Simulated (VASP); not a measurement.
All values below come from PBE GGA, VASP's PBE PAW potentials (set 64) (plane waves; VASP 6.6.1).

The input files of a VASP run:

File POSCAR:
```
Yb
1
    0.0000000000     2.7114732638     2.7114732638
    2.7114732638     0.0000000000     2.7114732638
    2.7114732638     2.7114732638     0.0000000000
Yb
1
Direct
  0.0000000000   0.0000000000   0.0000000000
```

**INCAR**
```
SYSTEM = Yb
PREC = Accurate
ENCUT = 480
EDIFF = 1E-7
NELM = 100
ALGO = Normal
LREAL = .FALSE.
LASPH = .TRUE.
ISMEAR = 0
SIGMA = 0.05
GGA = PE
LMAXMIX = 6
LWAVE = .FALSE.
LCHARG = .FALSE.
ISIF = 3
IBRION = 2
NSW = 40
EDIFFG = -0.01
PSTRESS = 150
```

KPOINTS:
```
Automatic mesh
0
Gamma
8 8 8
0 0 0
```

POTCAR, in this order: Yb_2 (PBE.64 set). Program: vasp_std.

The 4f electrons are frozen in the core of the potential as a filled shell (divalent Yb), so the shift of Yb towards the trivalent state under pressure is missing. Energy and stress use the plane-wave basis of the starting cell.

Q: Estimate the energy per atom (σ→0), volume per atom, band gap (on the k-mesh).

A: 
```
Quantity                                                     Value
------------------------  ----------------------------------------
energy per atom (σ→0)                               -0.905 eV/atom
band gap (on the k-mesh)  none (metal, semimetal or under 0.01 eV)
volume per atom                                      24.35 Å³/atom
```

**OSZICAR**
```
...
DAV:   3    -0.906576628008E+00    0.88878E-01   -0.23795E-01   512   0.410E+00    0.395E-01
DAV:   4    -0.906584750081E+00   -0.81221E-05   -0.67062E-03   464   0.742E-01    0.906E-02
DAV:   5    -0.906184174675E+00    0.40058E-03   -0.90973E-04   512   0.257E-01    0.218E-02
DAV:   6    -0.906184042686E+00    0.13199E-06   -0.18154E-05   488   0.440E-02    0.148E-02
DAV:   7    -0.906185226552E+00   -0.11839E-05   -0.92440E-07   520   0.853E-03    0.790E-03
DAV:   8    -0.906185364083E+00   -0.13753E-06   -0.65187E-07   504   0.711E-03    0.337E-03
DAV:   9    -0.906185417559E+00   -0.53475E-07   -0.62195E-08   232   0.227E-03
   3 F= 0.13738651E+01 E0= 0.13748543E+01  d E =-.883978E+00
```

The crystal is Yb in the fcc structure. This run relaxes it under an external pressure of 15 GPa, where real Yb is bcc, so the fcc phase is hypothetical here. Symmetry was kept, so distortions that lower it aren't found.
